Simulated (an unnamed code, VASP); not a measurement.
# TePtS in two plane-wave programs

Wanted: the spread between two codes on one cell, functional and k mesh. The cell is taken from a series of runs on this material, whose earlier steps may have relaxed, scaled, displaced or heated it; both programs get it as it stands.

Method: plane waves, with VASP 6.6.1 beside it; PBE, in the unnamed code.

### 1. Starting point

The cell holds 3 atoms: 1 Pt, 1 S and 1 Te. Cell: a = 3.696 Å, b = 3.782 Å, c = 30.000 Å, α = 90.0°, β = 90.0°, γ = 119.3°. Vacuum lies along c.

As a file:

```cif
data_structure
_symmetry_space_group_name_H-M 'P 1'
_symmetry_Int_Tables_number 1
_cell_length_a 3.6964
_cell_length_b 3.7824
_cell_length_c 30.0000
_cell_angle_alpha 90.000
_cell_angle_beta 90.000
_cell_angle_gamma 119.250
_cell_volume 365.96
loop_
_atom_site_label
_atom_site_type_symbol
_atom_site_fract_x
_atom_site_fract_y
_atom_site_fract_z
_atom_site_occupancy
Pt1 Pt 0.99935 0.99870 0.33516 1
S2 S 0.33041 0.66081 0.37558 1
Te3 Te 0.67024 0.34049 0.28593 1
```

### 2. The unnamed code: zone-centre phonons, PBE, pair 1

The unnamed code runs on its PAW soft_1 files.

Second derivatives magnify differences that forces hide, and they need a tight electronic threshold.

File input.yaml:

```yaml
crystal:
  lattice:
    - [3.6963773488, 0.0, 0.0]
    - [-1.8481886744, 3.300161532, 0.0]
    - [0.0, 0.0, 30.0]
  atoms:
    - { symbol: Pt, position: [-0.0006481792, -0.0012963584, 0.3351571485] }
    - { symbol: S, position: [0.3304056656, 0.6608113312, 0.3755785439] }
    - { symbol: Te, position: [0.6702425136, 0.3404850272, 0.2859309741] }
  periodic: [true, true, false]
kpoints:
  mp_grid: { grid: [9, 9, 1] }
hamiltonian:
  xc: pbe
  pseudopotentials: { kind: paw, paw: { folder: soft_1 } }
scf:
  occupations: { method: fixed }
output:
  eigenvalues: true
phonons:
  method: dfpt
```

Run with:

```bash
> dft run input.yaml --threads 4 --pin off --max-ram 16384MiB --backend cpu --events-out ev --progress --plain --runs-dir out
```

Numbers of over 12 decimals in the logs are rounded to 6 here.

The program printed:

```text
zone centre: on kpoints.mp_grid the ground state, and the responses unless they are solved on pairs of k-points, stand on 25 of the mesh's 81 k-points, reduced under 2 symmetry operations, with k and −k counted as one. Each operation leaves every solved displacement unchanged or reverses it
Engine: dft, aarch64-unknown-linux-gnu
Pseudopotentials: kind: paw
Pseudopotential: Pt, paw, valence charge 18, recommended cutoff 420 eV (normal), soft_1/Pt.paw
Pseudopotential: S, paw, valence charge 6, recommended cutoff 420 eV (normal), soft_1/S.paw
Pseudopotential: Te, paw, valence charge 16, recommended cutoff 420 eV (normal), soft_1/Te.paw
Functional definition: PBE
  parameter kappa = 0.804
  parameter beta = 0.066725
  exchange = pbe_x(kappa = kappa, mu = beta*pi^2/3)
  correlation = pbe_c(beta = beta)
Crystal: 3 atoms, lattice volume = 365.959 Å³
Basis set: ecut = 420 eV, 7169 PW (Γ), exchange–correlation on 54×54×432 points (8 copies of the dense FFT grid, shifted against one another)
Bands: 24, of which v1, the nominal top of the filled ones, is band 20 counted from 1 (19 counted from 0)
Symmetry: 2 space group operations
k-points: 25 of 81 (time reversal used)
Non-local potential: Pt, projectors of the file, l = 0: 3, l = 1: 2, l = 2: 2, l = 3: 1
Non-local potential: S, projectors of the file, l = 0: 2, l = 1: 2, l = 2: 1
Non-local potential: Te, projectors of the file, l = 0: 2, l = 1: 2, l = 2: 2, l = 3: 1
PAW form: soft (Blöchl's): semilocal exchange-correlation on the pseudo side does not see the compensation charge
PAW one-centre angular grid: Pt, 590 points (default); XC on 64 Gauss nodes
PAW one-centre angular grid: S, 110 points (default); XC on 64 Gauss nodes
PAW one-centre angular grid: Te, 590 points (default); XC on 64 Gauss nodes
Initial density: superposition of atomic densities (neutral atoms: chi_scale 0, normalization atom)
Initial wavefunctions: pseudopotential atomic-orbital guess
Functional: x = pbe(κ = 0.804, μ = 0.219515), c = pbe(β = 0.066725)
SCF iter   1: F=—  HF=-20408.631009 eV  |F-HF|=—  |Δ(HF+E_count)|=         —  Δρ=3.24e-2  dr2=5.96e0  ethr=3.10e-3  ⟨swp⟩=7.4  Hψ=3254  notcnv=0  defer=49
preconditioner: auto → Resta (q_TF=auto, 1.887 Å⁻¹)  ε∞=2.2  [insulator: Δε(μ)=1.354 eV  Ē_g=8.407 eV  n_scr=18 (ndim 8)  ℏωp=9.1 eV  f_vac=0.777  ε∞_Penn≈2.2  vacuum switching on, ρ_ref=5.1e-3 e/Å³]
SCF iter   2: F=—  HF=-20408.759490 eV  |F-HF|=—  |Δ(HF+E_count)|=   1.28e-1  Δρ=2.59e-2  dr2=1.31e1  ethr=3.10e-3  ⟨swp⟩=5.2  Hψ=1871  notcnv=0  defer=50
SCF iter   3: F=—  HF=-20407.753024 eV  |F-HF|=—  |Δ(HF+E_count)|=    1.01e0  Δρ=1.01e-2  dr2=1.51e0  ethr=3.10e-3  ⟨swp⟩=5.2  Hψ=1493  notcnv=0  defer=50
SCF iter   4: F=—  HF=-20407.635190 eV  |F-HF|=—  |Δ(HF+E_count)|=   1.18e-1  Δρ=7.77e-3  dr2=1.49e-1  ethr=3.10e-3  ⟨swp⟩=2.8  Hψ=929  notcnv=0  defer=46
SCF iter   5: F=—  HF=-20407.645342 eV  |F-HF|=—  |Δ(HF+E_count)|=   1.02e-2  Δρ=2.32e-3  dr2=2.55e-1  ethr=3.72e-4  ⟨swp⟩=4.3  Hψ=1173  notcnv=0  defer=50
SCF iter   6: F=—  HF=-20407.630428 eV  |F-HF|=—  |Δ(HF+E_count)|=   1.49e-2  Δρ=1.25e-3  dr2=7.03e-2  ethr=3.72e-4  ⟨swp⟩=2.0  Hψ=675  notcnv=0  defer=50
SCF iter   7: F=—  HF=-20407.626423 eV  |F-HF|=—  |Δ(HF+E_count)|=   4.00e-3  Δρ=4.42e-4  dr2=7.53e-3  ethr=1.76e-4  ⟨swp⟩=2.1  Hψ=746  notcnv=0  defer=49
SCF iter   8: F=—  HF=-20407.627004 eV  |F-HF|=—  |Δ(HF+E_count)|=   5.81e-4  Δρ=1.85e-4  dr2=3.59e-4  ethr=1.88e-5  ⟨swp⟩=3.3  Hψ=1071  notcnv=0  defer=50
SCF iter   9: F=—  HF=-20407.627101 eV  |F-HF|=—  |Δ(HF+E_count)|=   9.73e-5  Δρ=2.44e-4  dr2=1.52e-3  ethr=8.97e-7  ⟨swp⟩=3.1  Hψ=1307  notcnv=0  defer=50
SCF iter  10: F=—  HF=-20407.626976 eV  |F-HF|=—  |Δ(HF+E_count)|=   1.25e-4  Δρ=4.23e-5  dr2=6.20e-5  ethr=8.97e-7  ⟨swp⟩=2.5  Hψ=898  notcnv=0  defer=50
SCF iter  11: F=—  HF=-20407.626974 eV  |F-HF|=—  |Δ(HF+E_count)|=   2.28e-6  Δρ=6.40e-6  dr2=3.89e-7  ethr=1.55e-7  ⟨swp⟩=2.3  Hψ=888  notcnv=0  defer=49
SCF iter  12: F=—  HF=-20407.627084 eV  |F-HF|=—  |Δ(HF+E_count)|=   1.10e-4  Δρ=5.52e-6  dr2=2.21e-7  ethr=9.72e-10  ⟨swp⟩=4.4  Hψ=1604  notcnv=0  defer=49
SCF iter  13: F=—  HF=-20407.627084 eV  |F-HF|=—  |Δ(HF+E_count)|=   7.88e-9  Δρ=4.70e-6  dr2=1.24e-7  ethr=5.52e-10  ⟨swp⟩=2.8  Hψ=1197  notcnv=0  defer=49
SCF iter  14: F=—  HF=-20407.627084 eV  |F-HF|=—  |Δ(HF+E_count)|=   1.73e-8  Δρ=3.30e-6  dr2=6.72e-8  ethr=3.10e-10  ⟨swp⟩=1.6  Hψ=733  notcnv=0  defer=49
SCF iter  15: F=—  HF=-20407.627084 eV  |F-HF|=—  |Δ(HF+E_count)|=   1.52e-8  Δρ=9.72e-7  dr2=6.98e-9  ethr=1.68e-10  ⟨swp⟩=2.6  Hψ=995  notcnv=0  defer=49
SCF iter  16: F=—  HF=-20407.627084 eV  |F-HF|=—  |Δ(HF+E_count)|=  9.60e-10  Δρ=1.36e-7  dr2=1.49e-10  ethr=1.74e-11  ⟨swp⟩=3.0  Hψ=1241  notcnv=0  defer=49
SCF iter  17: F=-20407.627084 eV  HF=-20407.627084 eV  |F-HF|=6.18e-11  |Δ(HF+E_count)|=  1.09e-11  Δρ=5.10e-8  dr2=6.36e-12  ethr=1.00e-12  ⟨swp⟩=24.8  Hψ=6718  notcnv=0
SCF 1 converged in 17 iterations: F = -20407.627084 eV  dr2 = 6.36e-12
  greatest PAW one-centre occupation: 1.000 electrons in one spin orbital (limit 2), on the Pt atom at site 0 (counted from 0), in its partial waves of l = 0
DFPT response loops at Γ: preconditioner auto → none (the input reference at scf.mixing.eps_inf says where Resta's filter doesn't serve); β = 0.50; Broyden in place of MSR1
SCF converged after 17 iterations
Free energy (F): -20407.627084 eV
Harris-Foulkes:  -20407.627084 eV  (|F-HF|=6.18e-11)
Internal energy: -20407.627084 eV  (E = F + TS)
E sigma→0 (E₀):  -20407.627084 eV
Fermi energy:    -5.378407 eV
--- Per-component energies (eV) ---
  E_band       = -1205.143687
  E_kinetic    = 872.879554
  E_local      = -77959.650334  (includes V_loc(G=0)·N_el)
  E_nonlocal   = 303.530533
  E_hartree    = 38378.287469
  E_xc         = -442.900059
  E_vxc        = -454.929780  (∫ρ·V_xc dr)
  E_paw        = -14763.681168  (= ΣΔE_a)
  E_vpaw       = -723.549965  (= ΣTr[D̂ρ^β])
  E_aug_tail   = 0.001191  (compensation charges beyond the density's cutoff)
  E_ewald      = 33203.905731
  E_smearing   = -0.000000  (= −TS)
  E_closure    = 0.000000  (closes the sum)
  Σ components = -20407.627084   (vs F -20407.627084, Δ=0.00e0)
--- Band table (eV; the first three rows and the last of 25) ---
  k-point 0: bands = [... 16 lower, -7.3150, -6.0138, -5.5924, -5.3784, -2.6187 (-2.6187°), -2.5587 (-2.5587°), -1.6011, -0.5695]
  k-point 1: bands = [... 16 lower, -7.4824, -6.1866, -5.5688, -5.4188, -3.4597, -2.7623, -1.3214, -0.2589]
  k-point 2: bands = [... 16 lower, -7.9061, -6.3928, -5.7034, -5.6980, -4.3626, -3.0149, -0.7225, -0.0949]
  k-point 24: bands = [... 16 lower, -7.8314, -7.3479, -7.0405, -5.8560, -4.4365, -3.4209, -0.2672, 0.5892]
  ° read free of the cell's end (the report's vacuum.weakly_bound_levels)
--- Phonons (Γ-DFPT): 9 representative perturbations + reference, on 25 of 81 k-points (Σ response iterations 40) ---
  k mesh reduced under 2 symmetry operations, with k and −k counted as one. Each operation leaves every solved displacement unchanged or reverses it
  ASR residual: 1.057e-4 → 0.000e0 eV/Å²; symmetrization residual: 1.506e-5 eV/Å²
  ASR residual per site (eV/Å²): 8.75e-5 1.06e-4 5.29e-5
  Γ frequencies (cm⁻¹): 0.00 0.00 0.00 166.94 167.59 177.40 245.11 255.95 291.42
  non-analytic LO–TO correction: not included (Born effective charges unavailable; polar crystals: no LO–TO splitting at Γ)
```

It took 77 s on 4 threads of Arm Neoverse V1, shared host; peak memory 1.3 GiB.

(Part 1 of 3 ends here.)

[Lines on the potential files, build, host, timing and source positions are cut from VASP's logs without a mark.]

[Logs are printed without paths, hosts, clocks, repeated set-up lines and the standing remarks that a program may print on its own settings, such as how far it seeks lower states.]

[Hosts, paths, dates, database ids (printed as entryN), source tags and the programs' standing remarks are cut or masked in the printed files.]

[VASP runs that did not converge can be left out without a line of their own.]
